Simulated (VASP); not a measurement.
# AlRh (Pm-3m) in VASP: notebook

The runs below take AlRh through single point, relaxation of cell and atoms, with PBEsol.

Program: VASP 6.6.1. These are calculated values, not measurements. Logs are shortened: lines on timing, memory, paths and dates and some standing lists are left out, and cuts for length are marked.

**1. The cell of the first run**

It takes space group Pm-3m (No. 221, cubic). Conventional cell: a = 2.960 Å, b = 2.960 Å, c = 2.960 Å, α = 90.00°, β = 90.00°, γ = 90.00°. Rh (site symmetry m-3m) has 8 Al at 2.56 Å and 6 Rh at 2.96 Å within 3.4 Å. Within 3.4 Å of Al (site symmetry m-3m) lie 8 Rh at 2.56 Å and 6 Al at 2.96 Å.

**2. Single point, PBEsol**

Contents of INCAR:

```
SYSTEM = AlRh
ALGO = Normal
EDIFF = 1E-6
ENCUT = 500
GGA = PS
GGA_COMPAT = .FALSE.
ISIF = 2
ISMEAR = 0
LASPH = .TRUE.
LCHARG = .TRUE.
LELF = .TRUE.
LREAL = .FALSE.
LVHAR = .TRUE.
LWAVE = .FALSE.
NBANDS = 16
NELM = 120
PREC = Accurate
SIGMA = 0.1
```

Contents of KPOINTS:

```
k-points
0
G
  6 6 6
  0 0 0
```

Contents of POSCAR:

```
AlRh
1.0
    2.9600000000      0.0000000000      0.0000000000
    0.0000000000      2.9600000000      0.0000000000
    0.0000000000      0.0000000000      2.9600000000
Rh Al
1 1
Direct
    0.0000000000      0.0000000000      0.0000000000
    0.5000000000      0.5000000000      0.5000000000
```

Potentials or basis: VASP PAW PBE potentials, release 64 (Rh_pv, Al).

The run is started by

```sh
$ cat potpaw_PBE.64/Rh_pv/POTCAR potpaw_PBE.64/Al/POTCAR > POTCAR
$ mpirun -np 1 vasp_std > vasp.out
```

OUTCAR:

```text
SYSTEM = AlRh
   EDIFF = 1E-6
   ENCUT = 500
   GGA = PS
   ISIF = 2
   ISMEAR = 0
   LASPH = .TRUE.
   LREAL = .FALSE.
   NELM = 120
   PREC = Accurate

 ion  position               nearest neighbor table
   1  0.000  0.000  0.000-   2 2.56   2 2.56   2 2.56   2 2.56   2 2.56   2 2.56   2 2.56   2 2.56

   2  0.500  0.500  0.500-   1 2.56   1 2.56   1 2.56   1 2.56   1 2.56   1 2.56   1 2.56   1 2.56

  LATTYP: Found a simple cubic cell.
 ALAT       =     2.9600000000

  Lattice vectors:

 A1 = (   2.9600000000,   0.0000000000,   0.0000000000)
 A2 = (   0.0000000000,   2.9600000000,   0.0000000000)
 A3 = (   0.0000000000,   0.0000000000,   2.9600000000)

Analysis of symmetry for initial positions (statically):
=====================================================================
 Subroutine PRICEL returns:
 Original cell was already a primitive cell.

 Routine SETGRP: Setting up the symmetry group for a
 simple cubic supercell.

 Subroutine GETGRP returns: Found 48 space group operations
 (whereof 48 operations were pure point group operations)
 out of a pool of 48 trial point group operations.

The static configuration has the point symmetry O_h .

Analysis of symmetry for dynamics (positions and initial velocities):
=====================================================================
 Subroutine PRICEL returns:
 Original cell was already a primitive cell.

 Routine SETGRP: Setting up the symmetry group for a
 simple cubic supercell.

 Subroutine GETGRP returns: Found 48 space group operations
 (whereof 48 operations were pure point group operations)
 out of a pool of 48 trial point group operations.

The dynamic configuration has the point symmetry O_h .

 Subroutine INISYM returns: Found 48 space group operations
 (whereof 48 operations are pure point group operations),
 and found     1 'primitive' translations

----------------------------------------------------------------------------------------

                                     Primitive cell

  volume of cell :      25.9343

  direct lattice vectors                    reciprocal lattice vectors
     2.960000000  0.000000000  0.000000000     0.337837838  0.000000000  0.000000000
     0.000000000  2.960000000  0.000000000     0.000000000  0.337837838  0.000000000
     0.000000000  0.000000000  2.960000000     0.000000000  0.000000000  0.337837838

  length of vectors
     2.960000000  2.960000000  2.960000000     0.337837838  0.337837838  0.337837838

  position of ions in fractional coordinates (direct lattice)
     0.000000000  0.000000000  0.000000000
     0.500000000  0.500000000  0.500000000

  ion indices of the primitive-cell ions
   primitive index   ion index
                 1           1
                 2           2

----------------------------------------------------------------------------------------

 KPOINTS: k-points

Automatic generation of k-mesh.
 Grid dimensions read from file:
 generate k-points for:    6    6    6

 Generating k-lattice:

  Cartesian coordinates                     Fractional coordinates (reciprocal lattice)
     0.056306306  0.000000000  0.000000000     0.166666667  0.000000000  0.000000000
     0.000000000  0.056306306  0.000000000     0.000000000  0.166666667  0.000000000
     0.000000000  0.000000000  0.056306306     0.000000000  0.000000000  0.166666667

  Length of vectors
     0.056306306  0.056306306  0.056306306

  Shift w.r.t. Gamma in fractional coordinates (k-lattice)
     0.000000000  0.000000000  0.000000000

 Subroutine IBZKPT returns following result:
 ===========================================

 Found     20 irreducible k-points:

 Following reciprocal coordinates:
            Coordinates               Weight
  0.000000  0.000000  0.000000      1.000000
  0.166667  0.000000  0.000000      6.000000
  0.333333  0.000000  0.000000      6.000000
  0.500000  0.000000  0.000000      3.000000
  0.166667  0.166667  0.000000     12.000000
  0.333333  0.166667  0.000000     24.000000
[... 12 lines left out ...]
  0.500000  0.500000  0.333333      6.000000
  0.500000  0.500000  0.500000      1.000000
   k-points           NKPTS =     20   k-points in BZ     NKDIM =     20   number of bands    NBANDS=     16
   number of dos      NEDOS =    301   number of ions     NIONS =      2
   total plane-waves  NPLWV =  13824
   dimension x,y,z NGX =    24 NGY =   24 NGZ =   24
   dimension x,y,z NGXF=    48 NGYF=   48 NGZF=   48
   ions per type =               1   1
   NGX,Y,Z   is equivalent  to a cutoff of  13.48, 13.48, 13.48 a.u.
   NGXF,Y,Z  is equivalent  to a cutoff of  26.96, 26.96, 26.96 a.u.
 SYSTEM =  AlRh
   PREC   = accura    normal or accurate (medium, high low for compatibility)
   ISTART =      0    job   : 0-new  1-cont  2-samecut
   ICHARG =      2    charge: 1-file 2-atom 10-const
   ISPIN  =      1    spin polarized calculation?
   LNONCOLLINEAR =      F non collinear calculations
   LSORBIT =      F    spin-orbit coupling
   LASPH  =      T    aspherical Exc in radial PAW
   ENCUT  =  500.0 eV  36.75 Ry    6.06 a.u.   5.40  5.40  5.40*2*pi/ulx,y,z
   NELM   =    120;   NELMIN=  2; NELMDL= -5     # of ELM steps
   EDIFF  = 0.1E-05   stopping-criterion for ELM
   LREAL  =      F    real-space projection
   EDIFFG = 0.1E-04   stopping-criterion for IOM
   NSW    =      0    number of steps for IOM
   IBRION =     -1    ionic relax: 0-MD 1-quasi-New 2-CG
   NFREE  =      0    steps in history (QN), initial steepest desc. (CG)
   ISIF   =      2    stress and relaxation
   ISYM   =      2    0-nonsym 1-usesym 2-fastsym
   POTIM  = 0.5000    time-step for ionic-motion
   TEBEG  =    0.0;   TEEND  =   0.0 temperature during run
   PSTRESS=    0.0 pullay stress
   NELECT =      18.0000    total number of electrons
   NUPDOWN=      -1.0000    fix difference up-down
   EMIN   =  10.00;   EMAX   =-10.00  energy-range for DOS
   EFERMI =   0.00;   METHOD = LEGACY
   ISMEAR =     0;   SIGMA  =   0.10  broadening in eV -4-tet -1-fermi 0-gaus
   EFERMI_NEDOS =   21; number of points for ismear=-14 and -15
   IALGO  =     38    algorithm
   IMIX   =      4    mixing-type and parameters
     AMIX     =   0.40;   BMIX     =  1.00
     AMIX_MAG =   1.60;   BMIX_MAG =  1.00
  volume/ion in A,a.u.               =      12.97        87.51
  Fermi-wavevector in a.u.,A,eV,Ry     =   1.449464  2.739089 28.585085  2.100944
  Thomas-Fermi vector in A             =   2.567187
   LORBIT       =      0    0 simple, 1 ext, 2 COOP (PROOUT), +10 PAW based schemes
   GGA     = PS    functional components
   LHFCALC =     F    Hartree Fock is set to
   AEXX    =    0.0000 exact exchange contribution
   IVDW    =     0    specifies the selected vdW correction
   LEPSILON=     F    determine dielectric tensor
   LRPA    =     F    only Hartree local field effects (RPA)
 non-spin polarized calculation
 Gauss-broadening in eV      SIGMA  =   0.10
  energy-cutoff  :      500.00
  volume of cell :       25.93
 maximum number of plane-waves:       691
 NGX is ok and might be reduce to    24
   NGX = 11   NGY = 11   NGZ = 11

 number of electron      18.0000001 magnetization

 Free energy of the ion-electron system (eV)
  ---------------------------------------------------
  ext. energy  EPLUGINS =         0.00000000
  ---------------------------------------------------
  free energy    TOTEN  =       -14.40500894 eV

  energy without entropy =      -14.40296768  energy(sigma->0) =      -14.40398831

 E-fermi :  11.8919     XC(G=0): -12.8584

 val. band max:       11.8241204055   @ k =   0.5000   0.3333   0.0000
 cond. band min:      12.1061056851   @ k =   0.5000   0.1667   0.0000
 fundamental gap:      0.2819852797
 Fermi energy:        11.8918902545

 k-point     1 :       0.0000    0.0000    0.0000
  band No.  band energies     occupation
      1     -34.8865      2.00000
      2     -34.8865      2.00000
      3     -34.8865      2.00000
      4       0.8310      2.00000
      5       6.7183      2.00000
      6       6.7183      2.00000
[... 8 lines left out ...]
     15      25.9802      0.00000
     16      31.1888      0.00000

 k-point     2 :       0.1667    0.0000    0.0000
  band No.  band energies     occupation
      1     -34.9269      2.00000
      2     -34.8832      2.00000
      3     -34.8832      2.00000
      4       1.3590      2.00000
      5       6.8647      2.00000
      6       6.8807      2.00000
[... 8 lines left out ...]
     15      27.7650      0.00000
     16      28.9953      0.00000

 k-point     3 :       0.3333    0.0000    0.0000
  band No.  band energies     occupation
      1     -35.0069      2.00000
      2     -34.8765      2.00000
      3     -34.8765      2.00000
      4       2.8211      2.00000
      5       6.5789      2.00000
      6       7.2364      2.00000
[... 8 lines left out ...]
     15      25.7923      0.00000
     16      25.7923      0.00000

 k-point     4 :       0.5000    0.0000    0.0000
  band No.  band energies     occupation
      1     -35.0466      2.00000
      2     -34.8732      2.00000
      3     -34.8732      2.00000
      4       4.6339      2.00000
      5       5.1095      2.00000
      6       7.4333      2.00000
[... 8 lines left out ...]
     15      23.4684      0.00000
     16      24.4460      0.00000

 k-point     5 :       0.1667    0.1667    0.0000
  band No.  band energies     occupation
      1     -34.9244      2.00000
      2     -34.9219      2.00000
      3     -34.8798      2.00000
      4       1.8642      2.00000
      5       6.9800      2.00000
      6       7.1088      2.00000
[... 8 lines left out ...]
     15      26.9806      0.00000
     16      28.6555      0.00000

 k-point     6 :       0.3333    0.1667    0.0000
  band No.  band energies     occupation
      1     -35.0025      2.00000
      2     -34.9157      2.00000
      3     -34.8731      2.00000
      4       3.2395      2.00000
      5       6.6451      2.00000
      6       7.4826      2.00000
[... 8 lines left out ...]
     15      25.7007      0.00000
     16      26.1834      0.00000

 k-point     7 :       0.5000    0.1667    0.0000
  band No.  band energies     occupation
      1     -35.0418      2.00000
      2     -34.9120      2.00000
      3     -34.8697      2.00000
      4       4.9757      2.00000
      5       5.1882      2.00000
      6       7.7073      2.00000
[... 8 lines left out ...]
     15      23.0528      0.00000
     16      26.9907      0.00000

 k-point     8 :       0.3333    0.3333    0.0000
  band No.  band energies     occupation
      1     -34.9948      2.00000
      2     -34.9924      2.00000
      3     -34.8663      2.00000
      4       4.1669      2.00000
      5       6.5369      2.00000
      6       8.2044      2.00000
[... 8 lines left out ...]
     15      25.7085      0.00000
     16      27.0565      0.00000

 k-point     9 :       0.5000    0.3333    0.0000
  band No.  band energies     occupation
      1     -35.0322      2.00000
      2     -34.9891      2.00000
      3     -34.8629      2.00000
      4       4.6725      2.00000
      5       6.4724      2.00000
      6       8.4681      2.00000
[... 8 lines left out ...]
     15      25.9812      0.00000
     16      26.7177      0.00000
[... 96 lines left out ...]
 k-point    15 :       0.5000    0.3333    0.1667
  band No.  band energies     occupation
      1     -35.0279      2.00000
      2     -34.9851      2.00000
      3     -34.9012      2.00000
      4       4.8951      2.00000
      5       6.7672      2.00000
      6       7.3235      2.00000
[... 8 lines left out ...]
     15      24.0956      0.00000
     16      28.2085      0.00000

 k-point    16 :       0.5000    0.5000    0.1667
  band No.  band energies     occupation
      1     -35.0232      2.00000
      2     -35.0232      2.00000
      3     -34.8975      2.00000
      4       4.7810      2.00000
      5       7.3440      2.00000
      6       7.3440      2.00000
[... 8 lines left out ...]
     15      23.2339      0.00000
     16      28.5571      0.00000

 k-point    17 :       0.3333    0.3333    0.3333
  band No.  band energies     occupation
      1     -34.9829      2.00000
      2     -34.9804      2.00000
      3     -34.9804      2.00000
      4       5.0218      2.00000
      5       6.6901      2.00000
      6       6.6901      2.00000
[... 8 lines left out ...]
     15      20.8642      0.00000
     16      28.2659      0.00000

 k-point    18 :       0.5000    0.3333    0.3333
  band No.  band energies     occupation
      1     -35.0192      2.00000
      2     -34.9778      2.00000
      3     -34.9765      2.00000
      4       5.3314      2.00000
      5       6.3488      2.00000
      6       6.4647      2.00000
[... 8 lines left out ...]
     15      21.6963      0.00000
     16      26.3598      0.00000

 k-point    19 :       0.5000    0.5000    0.3333
  band No.  band energies     occupation
      1     -35.0148      2.00000
      2     -35.0148      2.00000
      3     -34.9731      2.00000
      4       5.4143      2.00000
      5       6.2028      2.00000
      6       6.2028      2.00000
[... 8 lines left out ...]
     15      20.3150      0.00000
     16      24.1092      0.00000

 k-point    20 :       0.5000    0.5000    0.5000
  band No.  band energies     occupation
      1     -35.0107      2.00000
      2     -35.0107      2.00000
      3     -35.0107      2.00000
      4       5.8016      2.00000
      5       5.8016      2.00000
      6       5.8016      2.00000
[... 8 lines left out ...]
     15      18.7093      0.00000
     16      22.1155      0.00000

------------------------ aborting loop because EDIFF is reached ----------------------------------------

  FORCE on cell =-STRESS in cart. coord.  units (eV):
  Direction    XX          YY          ZZ          XY          YZ          ZX
  --------------------------------------------------------------------------------------
  -------------------------------------------------------------------------------------
  Total        0.4819888      0.4819888      0.4819888      0.0000000      0.0000000      0.0000000
  in kB       29.7764128     29.7764128     29.7764128      0.0000000      0.0000000      0.0000000
  external PRESSURE =      29.7764128 kB  Pullay stress =       0.0000000 kB

 VOLUME and BASIS-vectors are now :
 -----------------------------------------------------------------------------
  energy-cutoff  :      500.00
  volume of cell :       25.93
      direct lattice vectors                 reciprocal lattice vectors
     2.960000000  0.000000000  0.000000000     0.337837838  0.000000000  0.000000000
     0.000000000  2.960000000  0.000000000     0.000000000  0.337837838  0.000000000
     0.000000000  0.000000000  2.960000000     0.000000000  0.000000000  0.337837838

 POSITION                                       TOTAL-FORCE (eV/Angst)
 -----------------------------------------------------------------------------------
      0.00000      0.00000      0.00000         0.000000      0.000000      0.000000
      1.48000      1.48000      1.48000         0.000000      0.000000      0.000000
 -----------------------------------------------------------------------------------
    total drift:                                0.000000      0.000000      0.000000

  FREE ENERGIE OF THE ION-ELECTRON SYSTEM (eV)
  ---------------------------------------------------
  free  energy   TOTEN  =       -14.4050089372 eV

  energy  without entropy=      -14.4029676815  energy(sigma->0) =      -14.40398831
```

Wall time 15 s (1 thread of AMD EPYC 7R43 (Zen 3), shared host); peak memory 0.1 GiB.

What came out:

| Property | Result |
| --- | --- |
| Free energy | -14.4050 eV |
| Pressure | 3.0 GPa |
| Band gap on the k mesh | zero (bands 9 and 10 overlap by 2.40 eV) |

Caveat: the PAW data sets were made with another functional, which shifts forces and pressure a little.

**3. Single point, PBEsol**

This run uses another cell than the first one, of 13.12 Å³/atom.

Contents of INCAR:

```
SYSTEM = AlRh
PREC = Accurate
ENCUT = 500
EDIFF = 1E-6
ISMEAR = 0
SIGMA = 0.1
LREAL = .FALSE.
LASPH = .TRUE.
NELM = 120
ALGO = Normal
ISIF = 2
LWAVE = .FALSE.
LCHARG = .FALSE.
GGA = PS
NBANDS = 16
GGA_COMPAT = .FALSE.
```

Contents of KPOINTS:

```
regular mesh
0
G
  14 14 14
  0 0 0
```

Contents of POSCAR:

```
AlRh
1.0
    2.9715524283      0.0000000000      0.0000000000
    0.0000000000      2.9715524283      0.0000000000
    0.0000000000      0.0000000000      2.9715524283
Rh Al
1 1
Direct
    0.0000000000      0.0000000000      0.0000000000
    0.5000000000      0.5000000000      0.5000000000
```

Potentials or basis: VASP PAW PBE potentials, release 64 (Rh_pv, Al).

The run is started by

```sh
$ cat potpaw_PBE.64/Rh_pv/POTCAR potpaw_PBE.64/Al/POTCAR > POTCAR
$ mpirun -np 1 vasp_std > vasp.out
```

It took 51 s on 1 thread of AMD EPYC 7R43 (Zen 3), shared host; peak memory 0.14 GiB.

The run converged. Its results:

- Free energy: -14.4121 eV
- Pressure: 0.2 GPa
- Band gap on the k mesh: zero (bands 9 and 10 overlap by 2.55 eV)

Levels at points of the mesh, in eV from the Fermi level:
```
           k point  band 7  band 8  band 9  band 10  band 11  band 12
(0.00, 0.00, 0.00)   -1.73   -1.73   -1.73     5.05     5.05     5.05
(0.50, 0.00, 0.00)   -3.25   -3.25   -1.52     0.28     6.63     9.95
(0.50, 0.50, 0.00)   -2.89   -2.58   -2.58    -0.55     3.46     4.46
(0.50, 0.50, 0.50)   -0.48   -0.48    1.80     2.81     2.81     2.81
```

Caveat: the PAW data sets were made with another functional, which shifts forces and pressure a little.

[end of part 1 of 2]
